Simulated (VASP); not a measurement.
**Si2Hg5PdO7 (a cell with a defect): single point with PBE**

Crystal: Si2Hg5PdO7 (a cell with a defect).

```
Hg Pd Si O
1.0
     5.75258    3.78934    0.08359
     5.75647   -3.79529    0.11999
     2.07528    0.02526   -5.46212
Hg Pd Si O
5 1 2 7
Direct
  0.10441 0.13273 0.93683
  0.88043 0.87668 0.05028
  0.37418 0.88986 0.42725
  0.63846 0.12541 0.57659
  0.87354 0.38710 0.42664
  0.10291 0.67027 0.56555
  0.65166 0.64242 0.88183
  0.36596 0.33173 0.13313
  0.30229 0.32869 0.88393
  0.72256 0.70053 0.09470
  0.49876 0.15992 0.29735
  0.86943 0.53720 0.72300
  0.52345 0.83570 0.73512
  0.11925 0.48165 0.26847
  0.52219 0.47405 0.01081
```

The cell was built by a generator and needn't be a form met in nature.

```yaml
Program: VASP 6.6.1
Task: single point
Functional: PBE
Potentials_or_basis: VASP PAW PBE potentials, release 64 (Hg, Pd, Si, O)
Cutoff: 520 eV
k_mesh: 3 × 3 × 4
Occupations: fermi-dirac, width 0.1 eV
Spin: no spin polarisation
```

```json
{
  "Pressure": "17.7 GPa",
  "Largest force": "8.939 eV/Å",
  "Band gap on the k mesh": "0.31 eV, indirect (least direct gap 0.45 eV)"
}
```

Forces on the atoms (eV/Å):
```
Hg  -0.318  0.097 -0.580
Hg   6.357  0.180  1.724
Hg  -2.999 -0.276  0.490
Hg   3.212  1.082 -2.220
Hg  -4.925 -0.157 -1.372
Pd   1.092 -0.199  0.373
Si  -1.599  3.018 -6.058
Si   0.873 -7.318  5.059
O   -1.230  0.913  0.508
O   -5.282 -0.398 -2.074
O   -2.299  4.460 -2.111
O    0.286  3.701  1.529
O    1.121 -6.631  3.188
O    4.248  1.880  1.256
O    1.463 -0.353  0.289
```

Stress tensor (GPa, compression positive):
```
20.14  2.19  0.20
 2.19 16.54 -5.31
 0.20 -5.31 16.51
```

Levels at points of the mesh, in eV from the valence-band top:
```tsv
k point	band 56	band 57	band 58	band 59	band 60	band 61	band 62	band 63	band 64	band 65
(0.00, 0.00, 0.00)	-0.80	-0.67	-0.48	-0.29	-0.05	0.68	2.62	2.97	3.50	3.53
(0.00, 0.00, 0.50)	-1.04	-0.76	-0.53	-0.42	-0.17	0.55	2.56	3.07	3.12	4.07
```

Wall time 5.9 min on 1 thread of Intel(R) Xeon(R) 6975P-C (Granite Rapids) (shared host), peak memory 0.49 GiB.

Caveat: so large a pressure means that the cell lies far from this level's equilibrium, or that cutoff or potentials fall short; spin-orbit coupling is left out, which moves the levels of the heavy elements. PBE gaps usually lie below the measured ones, often by a third to a half.
